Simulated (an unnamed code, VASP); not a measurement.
# LiC4 in VASP and in the unnamed code

Contents of INCAR:

```
SYSTEM = LiC4
PREC = Accurate
ENCUT = 600
EDIFF = 1E-6
ISMEAR = 0
SIGMA = 0.1
LREAL = .FALSE.
LASPH = .TRUE.
NELM = 100
ALGO = Normal
ISIF = 3
LWAVE = .FALSE.
LCHARG = .FALSE.
GGA = PE
IBRION = 2
NSW = 90
EDIFFG = -0.04
```

Contents of KPOINTS:

```
Automatic mesh
0
G
  4 4 6
  0 0 0
```

The input POSCAR:

```
LiC4
1.0
    3.7160365700     -3.7160365700      0.0000000000
    3.7160365700      3.7160365700      0.0000000000
    0.0000000000      0.0000000000      3.4159250600
Li C
1 4
Direct
    0.0000000000      0.0000000000      0.0000000000
    0.6950000000      0.3050000000      0.0000000000
    0.3050000000      0.6950000000      0.0000000000
    0.8050000000      0.8050000000      0.5000000000
    0.1950000000      0.1950000000      0.5000000000
```

Input for the unnamed code:

```yaml
crystal:
  lattice:
    - [3.71603657, -3.71603657, 0.0]
    - [3.71603657, 3.71603657, 0.0]
    - [0.0, 0.0, 3.41592506]
  atoms:
    - { symbol: Li, position: [0.0, 0.0, 0.0] }
    - { symbol: C, position: [0.695, 0.305, 0.0] }
    - { symbol: C, position: [0.305, 0.695, 0.0] }
    - { symbol: C, position: [0.805, 0.805, 0.5] }
    - { symbol: C, position: [0.195, 0.195, 0.5] }
basis:
  ecutwfc: 420
kpoints:
  mp_grid: { grid: [4, 4, 6] }
hamiltonian:
  xc: pbe
scf:
  occupations: { method: gaussian, width: 0.1 }
  lower_state_search: "off"
output:
  forces: true
  stress: true
  eigenvalues: true
relax:
  adjacent_minimum: "off"
  f_tol: 0.04
  max_steps: 70
  cell: { stress_tol: 0.4 }
```

Change from the starting cell: ordered vacancies on the cation sites of rutile (Cmmm, No. 65).

Alike in both runs: task relaxation of cell and atoms; functional PBE; k mesh 4 × 4 × 6; occupations gaussian, width 0.1 eV; no spin polarisation.

|  | VASP | unnamed code |
| --- | --- | --- |
| version | VASP 6.6.1 | unnamed code |
| potentials or method | VASP PAW PBE potentials, release 64 (Li_sv, C) | scalar-relativistic, plane waves, PAW |
| plane-wave cutoff (eV) | 600 | 420 |
| valence electrons in the cell | 19 | 19 |

VASP gave:

| Property | Result |
| --- | --- |
| gap on the k mesh at the Fermi level, each at its own relaxed structure (eV) | none |
| relaxed volume (Å³/atom) | 9.57 |
| relaxed cell length with the largest relative difference (Å) | 3.082 |
| energy change over the relaxation (meV/atom) | -2741 |

Q: What did the unnamed code give for the same quantities?

A: gap on the k mesh at the Fermi level, each at its own relaxed structure (eV): none; relaxed volume (Å³/atom): 8.95; relaxed cell length with the largest relative difference (Å): 2.374; energy change over the relaxation (meV/atom): -2744.

A gap of «none» marks a metal or a gap that the smearing closes. One of these differences is far larger than is usual between the two programs; its cause wasn't traced.

Caveats: the cutoff is under 1.25 times the usual one of these potentials, so pressure, stress and relaxed cells hold a basis-set (Pulay) error (VASP); the volume moved by over 15 % (VASP).

How long it took:

- unnamed code: 49 s of wall time on 1 thread of an Arm Neoverse V1, started by `dft run input.yaml --threads 1 --pin off --max-ram 2048MiB --backend cpu --events-out ev --progress --plain --runs-dir out`.

Each time is that of a single run on a host shared with other jobs, which can slow it. The unnamed code's time covers its whole relaxation, of 18 steps. The unnamed code was a development build. These times show the scale of the cost.
